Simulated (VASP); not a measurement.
Input:

```xyz
8
Lattice="5.3795 0.0000 0.0000 -2.6897 4.6587 0.0000 0.0000 0.0000 4.2679" Properties=species:S:1:pos:R:3 pbc="T T T"
Mn     2.6897     3.2414     1.0670
Mn    -1.4622     3.9501     3.2010
Mn     1.2275     0.7087     1.0670
Mn     0.0000     1.4174     3.2010
Mn     4.1520     0.7087     1.0670
Mn     1.4622     3.9501     3.2010
Sn     0.0000     3.1058     1.0670
Sn     2.6897     1.5529     3.2010
```
Starting moments (μB, in the order of the record's atoms Mn Mn Mn Mn Mn Mn Sn Sn): 1.7 1.7 1.7 1.7 1.7 1.7 -0.1 -0.1.

The numbers are results of PBE GGA with D3 dispersion (Becke-Johnson damping), VASP's PBE PAW potentials (set 64) (plane waves; VASP), not measurements. Numerical set-up: 400 eV cut-off, 8×8×8 Γ-centred mesh, tetrahedra with Blöchl corrections, potentials Mn_pv Sn_d.

The cores are frozen, which limits the accuracy of field gradients. The run is collinear and starts from parallel Mn moments, whereas real Mn3Sn is a noncollinear triangular antiferromagnet. The gradients therefore belong to this collinear model in its own relaxed cell, not to the real magnet.

Question: Give the principal components of the electric field gradient (V/Å²) and the asymmetry η at each nucleus. Order the components so that |Vzz| ≥ |Vxx| ≥ |Vyy|, with η = |Vxx − Vyy|/|Vzz|.

Answer: 
```
atom    Vxx   Vyy   Vzz     η
----  -----  ----  ----  ----
Mn1   -12.3  -8.2  20.5  0.20
Mn2   -12.3  -8.2  20.5  0.20
Mn3   -12.3  -8.2  20.5  0.20
Mn4   -12.3  -8.2  20.5  0.20
Mn5   -12.3  -8.2  20.5  0.20
Mn6   -12.3  -8.2  20.5  0.20
Sn7     3.1   3.1  -6.1  0.00
Sn8     3.1   3.1  -6.1  0.00
```

The structure comes from a measured Mn3Sn entry (P6_3/mmc) of the Crystallography Open Database, whose conditions weren't checked. It was relaxed first, which changed the volume by -15 %. So large a shrinkage is a warning that the cell is not that of the real magnet.
